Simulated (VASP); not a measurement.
## InSb (space group F-43m): computed properties

These are PBEsol GGA, VASP's PBE PAW potentials (set 64) (plane waves; VASP) values and carry that method's errors.

For InSb, the space group is F-43m (216) and the cell is a = 6.5186 Å, b = 6.5186 Å, c = 6.5186 Å, α = 90.00°, β = 90.00°, γ = 90.00°. The volume per atom comes out as 34.62 Å³/atom. The band gap (over mesh and band path) is none (metal, semimetal or under 0.01 eV), the Hill bulk modulus comes out as 43.1 GPa and the Hill shear modulus is 20.4 GPa. The Poisson's ratio comes out as 0.295, the band gap with spin-orbit coupling is none (metallic) and the density is 5.67 g/cm³. The optical Γ-point spectrum, without LO–TO splitting, is 173 (×3) cm⁻¹, the C11 is 61.2 GPa and the C12 comes out as 34.0 GPa. The C44 is 26.9 GPa.

```cif
data_InSb
_chemical_formula_sum 'Sb1 In1'
_space_group_name_H-M_alt 'P 1'
_space_group_IT_number 1
_cell_length_a 4.60933
_cell_length_b 4.60933
_cell_length_c 4.60933
_cell_angle_alpha 60.000
_cell_angle_beta 60.000
_cell_angle_gamma 60.000
loop_
_space_group_symop_operation_xyz
  'x, y, z'
loop_
_atom_site_label
_atom_site_type_symbol
_atom_site_fract_x
_atom_site_fract_y
_atom_site_fract_z
_atom_site_occupancy
Sb1 Sb 0.25000 0.25000 0.25000 1
In1 In 0.00000 0.00000 0.00000 1
```

Real InSb is a narrow-gap semiconductor; the missing gap is an error of PBEsol. Unless said otherwise, spin-orbit coupling is left out, though it shifts the bands of the heavy elements here.

The structure comes from a measured InSb entry (F-43m) of the Crystallography Open Database, whose conditions weren't checked. It was relaxed first. Symmetry was kept, so distortions that lower it aren't found.
